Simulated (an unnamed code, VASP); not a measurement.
# InAs: VASP beside the unnamed code, part 2 of 2

Wanted: the spread between two codes on one cell, functional and k mesh. The cell is generated by rule, not measured, and may not be a known phase. The cell is taken from a series of VASP runs on this material, whose earlier steps may have relaxed, scaled or displaced it; both programs get it as it stands.

VASP 6.6.1 and the unnamed code.

So far: The structure; VASP: single point, HSE06.

## Step 3: unnamed code: single point, HSE06

Level of this step: the unnamed code beside VASP: Kohn-Sham DFT, plane waves, HSE06 (unnamed code).

The unnamed code runs on its default PAW (the set named soft_2) files.

The same cell, functional, mesh and smearing now go to the unnamed code, which takes its cutoff from its data sets.

Input file input.yaml:

```yaml
crystal:
  lattice:
    - [0.0, 3.076185889, 3.010695008]
    - [3.076185889, 0.0, 3.010695008]
    - [3.076185889, 3.076185889, 0.0]
  atoms:
    - { symbol: In, position: [0.0, 0.0, 0.0] }
    - { symbol: As, position: [0.25, 0.25, 0.25] }
hamiltonian:
  xc: { exchange: pbe, correlation: pbe, exx: { coeff: 0.25, omega: 0.2 } }
  pseudopotentials: { kind: paw }
kpoints:
  mp_grid: { grid: [4, 4, 4] }
scf:
  occupations: { method: gaussian, width: 0.02 }
  n_extra_bands: 4
output:
  forces: true
  stress: true
  eigenvalues: true
  write_density: true
  write_potential: true
  elf: true
  volumetric_format: npy
```

The run is started by

```sh
> dft run input.yaml --threads 4 --pin off --max-ram 9216MiB --backend cpu --events-out ev --progress --plain --runs-dir out
```

Numbers of over 12 decimals in the logs are rounded to 6 here.

Output:

```text
Warning: output.stress: scf.convergence.dr2_threshold = 1e-7 eV (the SCF's general default) is looser than the 2e-10 eV advised for a printed stress (1e-10 eV for each atom of the cell: 2). What an SCF threshold leaves in a stress goes as its square root, and in the free energy as the threshold itself, and one threshold admits the most on a small cell: [figures from the program's tests cut] Set scf.convergence.dr2_threshold to 2e-10 eV or tighter. The threshold is an SCF's pass mark: one that does not reach it within its budget of iterations ends unconverged, or closes short of it on a stop that the run arms, and scf.convergence.dr2_threshold's page says what that costs each kind of run
Warning: output.stress: scf.exx.energy_threshold = 1e-6 eV is looser than the 2e-8 eV advised for a stress under a hybrid functional (1e-8 eV for each atom of the cell: 2). Every SCF of the exchange loop can meet its threshold on dr2 while the loop round them stops early: no threshold on dr2 bounds what that leaves in the stress. Set scf.exx.energy_threshold to 2e-8 eV or tighter. The threshold is the loop's pass mark: a loop that does not reach it within its budget of cycles ends unconverged, and scf.exx.energy_threshold's page has the law
scf.n_extra_bands = 4 over 14 filled bands (N_el = 28.0): the run solves 18 bands
Engine: dft, aarch64-unknown-linux-gnu
Pseudopotentials: kind: paw
Pseudopotential: In, paw, valence charge 13, recommended cutoff 420 eV (normal), In.paw
Pseudopotential: As, paw, valence charge 15, recommended cutoff 420 eV (normal), As.paw
Functional definition: unnamed
  parameter a_1 = 0.25
  parameter omega_1 = 0.2/angstrom
  exchange = pbe_x + (-a_1)*pbe_x_sr(omega_1) + a_1*exact_x_sr(omega_1)
  correlation = pbe_c
Crystal: 2 atoms, lattice volume = 56.980 Å³
Basis set: ecut = 420 eV, 1115 PW (Γ), exchange–correlation on 60×60×60 points (8 copies of the dense FFT grid, shifted against one another)
Bands: 18, of which v1, the nominal top of the filled ones, is band 14 counted from 1 (13 counted from 0)
Symmetry: 8 space group operations
Space group: I-4m2 (ITA 119), of the structure as read, at distance tolerance 3.8e-5 Å
k-points: 13 of 64 (time reversal used)
Non-local potential: In, projectors of the file, l = 0: 2, l = 1: 2, l = 2: 2, l = 3: 2
Non-local potential: As, projectors of the file, l = 0: 2, l = 1: 2, l = 2: 3, l = 3: 1
PAW form: soft (Blöchl's): semilocal exchange-correlation on the pseudo side does not see the compensation charge
PAW frozen core: In, regenerated for the run's functional, and the local potential with it (the file was generated under x = pbe(κ = 0.804, μ = 0.219515), c = pbe(β = 0.066725))
PAW frozen core: As, regenerated for the run's functional, and the local potential with it (the file was generated under x = pbe(κ = 0.804, μ = 0.219515), c = pbe(β = 0.066725))
PAW one-centre angular grid: In, 590 points (default); XC on 64 Gauss nodes
PAW one-centre angular grid: As, 590 points (default); XC on 64 Gauss nodes
Initial density: superposition of atomic densities (neutral atoms: chi_scale 0, normalization atom), corrected by the library's trained network
Initial wavefunctions: pseudopotential atomic-orbital guess
Functional: x = pbe(κ = 0.804, μ = 0.219515), c = pbe(β = 0.066725), warm-up for x = pbe(κ = 0.804, μ = 0.219515) + 0.25 (exact − pbe) at short range (hse, ω = 0.2 Å⁻¹), c = pbe(β = 0.066725)
SCF iter   1: F=—  HF=-10454.324881 eV  |F-HF|=—  |Δ(HF+E_count)|=         —  Δρ=1.66e-3  dr2=2.64e-3  ethr=1.77e-3  ⟨swp⟩=6.4  Hψ=953  notcnv=0
preconditioner: auto → none  [insulator: Δε(μ)=0.100 eV  Ē_g=14.583 eV  σ=0.020 eV  W_gap=1.00  n_scr=14 (ndim 8)  ℏωp=20.9 eV  f_vac=0.114  D(μ)=0.00/eV (n_scr^D=0)]
iter 2 solved again at ethr=7.41e-7 eV; its pass at ethr=9.42e-6 eV (dr2=2.07e-4 eV) is discarded
SCF iter   2: F=—  HF=-10454.324410 eV  |F-HF|=—  |Δ(HF+E_count)|=   4.71e-4  Δρ=4.98e-4  dr2=2.09e-4  ethr=7.41e-7  ⟨swp⟩=2.3  Hψ=1173  notcnv=0
SCF iter   3: F=—  HF=-10454.324362 eV  |F-HF|=—  |Δ(HF+E_count)|=   4.87e-5  Δρ=2.09e-4  dr2=2.16e-5  ethr=7.41e-7  ⟨swp⟩=3.5  Hψ=525  notcnv=0
SCF iter   4: F=-10454.324386 eV  HF=-10454.324385 eV  |F-HF|=1.30e-6  |Δ(HF+E_count)|=   2.29e-5  Δρ=3.79e-5  dr2=6.19e-7  ethr=7.71e-8  ⟨swp⟩=3.2  Hψ=559  notcnv=0
SCF 1 stopped early in 4 iterations: F = -10454.324386 eV  dr2 = 6.19e-7
  greatest PAW one-centre occupation: 0.999 electrons in one spin orbital (limit 2), on the As atom at site 1 (counted from 0), in its partial waves of l = 2
Initial density: handed on by an earlier stage of this run
Initial wavefunctions: those handed on with the density
Functional: x = pbe(κ = 0.804, μ = 0.219515) + 0.25 (exact − pbe) at short range (hse, ω = 0.2 Å⁻¹), c = pbe(β = 0.066725)
Exchange kernel: α = 0.2500, screened, ω = 0.2000 Å⁻¹, Wigner–Seitz truncation, v(0) = 1114.5621 eV·Å³, q-mesh 4×4×4, nearest image of the exchange supercell L = 17.22 Å, pair-density grid 18×18×18, without the augmentation charges, whose exchange is taken in its separable form by FFT convolution over the k-point mesh (sized by the pseudopotential files, 24×24×24 at the most), smooth part of the exact exchange by density-matrix convolution
Frozen-core exchange: fock
SCF iter   1: F=—  HF=-10459.543677 eV  |F-HF|=—  |Δ(HF+E_count)|=         —  Δρ=6.59e-3  dr2=1.43e-2  ethr=2.21e-8  ⟨swp⟩=9.0  Hψ=1385  notcnv=0
preconditioner: auto → none  [insulator: Δε(μ)=0.134 eV  Ē_g=16.568 eV  σ=0.020 eV  W_gap=1.00  n_scr=14 (ndim 8)  ℏωp=20.9 eV  f_vac=0.111  D(μ)=0.00/eV (n_scr^D=0)]
SCF iter   2: F=—  HF=-10459.535150 eV  |F-HF|=—  |Δ(HF+E_count)|=   8.53e-3  Δρ=2.62e-3  dr2=2.98e-3  ethr=2.21e-8  ⟨swp⟩=5.2  Hψ=1021  notcnv=0
SCF iter   3: F=—  HF=-10459.534968 eV  |F-HF|=—  |Δ(HF+E_count)|=   1.82e-4  Δρ=9.16e-4  dr2=1.48e-3  ethr=2.21e-8  ⟨swp⟩=5.0  Hψ=868  notcnv=0
SCF iter   4: F=—  HF=-10459.547068 eV  |F-HF|=—  |Δ(HF+E_count)|=   1.21e-2  Δρ=9.74e-4  dr2=3.02e-4  ethr=2.21e-8  ⟨swp⟩=5.1  Hψ=997  notcnv=0
SCF iter   5: F=—  HF=-10459.546982 eV  |F-HF|=—  |Δ(HF+E_count)|=   8.61e-5  Δρ=4.39e-5  dr2=1.98e-5  ethr=2.21e-8  ⟨swp⟩=4.2  Hψ=767  notcnv=0
SCF iter   6: F=-10459.547129 eV  HF=-10459.547131 eV  |F-HF|=2.00e-6  |Δ(HF+E_count)|=   1.49e-4  Δρ=1.08e-4  dr2=4.77e-6  ethr=2.71e-9  ⟨swp⟩=5.0  Hψ=917  notcnv=0
SCF 2 stopped early in 6 iterations: F = -10459.547129 eV  dr2 = 4.77e-6
hybrid outer 1: dexx = +1.364e-2 eV, tail = 7.94e-5 eV
Exchange kernel: α = 0.2500, screened, ω = 0.2000 Å⁻¹, Wigner–Seitz truncation, v(0) = 1114.5621 eV·Å³, q-mesh 4×4×4, nearest image of the exchange supercell L = 17.22 Å, pair-density grid 18×18×18, without the augmentation charges, whose exchange is taken in its separable form by FFT convolution over the k-point mesh (sized by the pseudopotential files, 24×24×24 at the most), smooth part of the exact exchange by density-matrix convolution
Frozen-core exchange: fock
SCF iter   1: F=—  HF=-10459.547358 eV  |F-HF|=—  |Δ(HF+E_count)|=         —  Δρ=4.93e-5  dr2=7.44e-7  ethr=1.42e-6  ⟨swp⟩=2.4  Hψ=473  notcnv=0
preconditioner: auto → none  [insulator: Δε(μ)=0.347 eV  Ē_g=16.561 eV  σ=0.020 eV  W_gap=1.00  n_scr=14 (ndim 8)  ℏωp=20.9 eV  f_vac=0.113  D(μ)=0.00/eV (n_scr^D=0)]
SCF iter   2: F=—  HF=-10459.547359 eV  |F-HF|=—  |Δ(HF+E_count)|=   1.29e-6  Δρ=2.65e-5  dr2=3.28e-7  ethr=2.21e-9  ⟨swp⟩=4.2  Hψ=799  notcnv=0
SCF iter   3: F=—  HF=-10459.547359 eV  |F-HF|=—  |Δ(HF+E_count)|=   9.37e-8  Δρ=7.56e-6  dr2=1.34e-7  ethr=7.26e-10  ⟨swp⟩=3.0  Hψ=504  notcnv=0
SCF iter   4: F=—  HF=-10459.547360 eV  |F-HF|=—  |Δ(HF+E_count)|=   7.26e-7  Δρ=1.04e-5  dr2=6.57e-8  ethr=5.86e-11  ⟨swp⟩=4.8  Hψ=874  notcnv=0
SCF iter   5: F=-10459.547360 eV  HF=-10459.547360 eV  |F-HF|=1.99e-9  |Δ(HF+E_count)|=   2.36e-8  Δρ=1.70e-6  dr2=2.77e-9  ethr=5.86e-11  ⟨swp⟩=3.6  Hψ=524  notcnv=0
SCF 3 converged in 5 iterations: F = -10459.547360 eV  dr2 = 2.77e-9
  Residual-converged pass: ⟨swp⟩=3.0  Hψ=510  notcnv=0  max |occ|·‖R‖ = 2.4e-6 eV (tolerance 2.4e-6 eV)  dr2=2.76e-9  dr2_onsite=3.70e-9  max |Δocc| = 4.5e-42
hybrid outer 2: dexx = +8.522e-7 eV, tail = 3.14e-8 eV, Δε = 2.50e-3 eV (about 9.95e-5 eV left of the loop's levels)
hybrid SCF converged: 2 outer / 11 inner (+4 warm-up), last move |dexx| = 8.52e-7 eV, tail = 3.14e-8 eV
Stability not checked: this state was not tested for a lower state beside it, because the functional holds exact exchange (a hybrid, or Hartree-Fock), whose exchange loop this test does not read (fock_operator; see scf.lower_state_search)
Free energy (F): -10459.547360 eV
Frozen-core exchange: fock
Harris-Foulkes:  -10459.547360 eV  (|F-HF|=1.99e-9)
Internal energy: -10459.547360 eV  (E = F + TS)
E sigma→0 (E₀):  -10459.547360 eV
Fermi energy:    7.312253 eV
--- Per-component energies (eV) ---
  E_band       = -387.093697
  E_kinetic    = 345.924581
  E_local      = -3318.360553  (includes V_loc(G=0)·N_el)
  E_nonlocal   = -303.403431
  E_hartree    = 1604.963242
  E_xc         = -234.046419
  E_vxc        = -142.166359  (∫ρ·V_xc dr)
  E_exx        = -93.986138  (= α·E_x^exact, valence–valence)
  E_paw        = -5962.376728  (= ΣΔE_a)
  E_vpaw       = 8.955877  (= ΣTr[D̂ρ^β])
  E_aug_tail   = 0.000035  (compensation charges beyond the density's cutoff)
  E_ewald      = -2498.014699
  E_core_change = -0.247254  (= ΣΔE_core)
  E_smearing   = -0.000000  (= −TS)
  E_closure    = 0.000005  (closes the sum)
  Σ components = -10459.547360   (vs F -10459.547360, Δ=0.00e0)
--- Forces (eV/Å), atoms counted from 1 ---
  atom   1  In     0.00000000    -0.00000000     0.00000000
  atom   2  As    -0.00000000     0.00000000     0.00000000
  max |Σ_I F_I| component: 1.90e-16 eV/Å
--- Stress (GPa, compression-positive) ---
       -0.191171       0.000000       0.000000
        0.000000      -0.191171       0.000000
       -0.000000       0.000000       0.666479
  P = ⅓ Tr σ = 0.0947 GPa (0.947 kbar)
--- Band table (eV; the first three rows and the last of 13) ---
  k-point 0: bands = [... 10 lower, -5.7309, 7.0336, 7.0336, 7.1387, 7.4858, 11.7032, 11.7483, 11.7483]
  k-point 1: bands = [... 10 lower, -5.1077, 3.2240, 6.4264, 6.5391, 8.9670, 12.4470, 12.4822, 13.0282]
  k-point 2: bands = [... 10 lower, -4.2109, 0.9704, 5.9676, 6.1137, 8.6709, 12.4450, 12.5970, 14.7618]
  k-point 12: bands = [... 10 lower, -3.5936, 0.9628, 4.5613, 4.5613, 9.1856, 9.6745, 17.3345, 17.3648]
```

Wall time 9.9 s (4 threads of Arm Neoverse V1, shared host); peak memory 0.86 GiB.

The column dr2 measures how far the density is from self-consistency, as an energy; F and HF (Harris–Foulkes) agree once it is small.

The run ends at a pressure of 0.09 GPa.

## Step 4: Side by side

Known differences besides the potentials themselves: exact exchange at q = 0 is treated differently, which shows on coarse meshes; VASP keeps PBE cores, the unnamed code makes them for the functional; the data sets hold 28 valence electrons in the unnamed code (default PAW (the set named soft_2) files) and 18 in VASP; the cutoff is 420 eV in the unnamed code and 450 eV in VASP; VASP takes a coarser grid for exact exchange (PRECFOCK = Fast). Total energies have different zeros and are not compared.

The two programs side by side:

```tsv
quantity	unnamed code	VASP	difference
gap on the k mesh (eV)	0.347	0.345	+0.002
```

A gap on the mesh is an upper bound, since the band edges may lie between its points.

## Step 5: Results

```yaml
difference_in_gap_on_the_k_mesh_single_point_hse06: 0.0023 eV
```

What this shows: The difference in gap on the k mesh is 0.0023 eV (single point, HSE06), within the 0.08 eV picked in this series as the mark of a large difference. How closely two codes agree says nothing of how well the functional describes the real material.

[Lines on the potential files, build, host, timing and source positions are cut from VASP's logs without a mark.]

[Logs are printed without paths, hosts, clocks, repeated set-up lines and the standing remarks that a program may print on its own settings, such as how far it seeks lower states.]

[Hosts, paths, dates, database ids (printed as entryN), source tags and the programs' standing remarks are cut or masked in the printed files.]
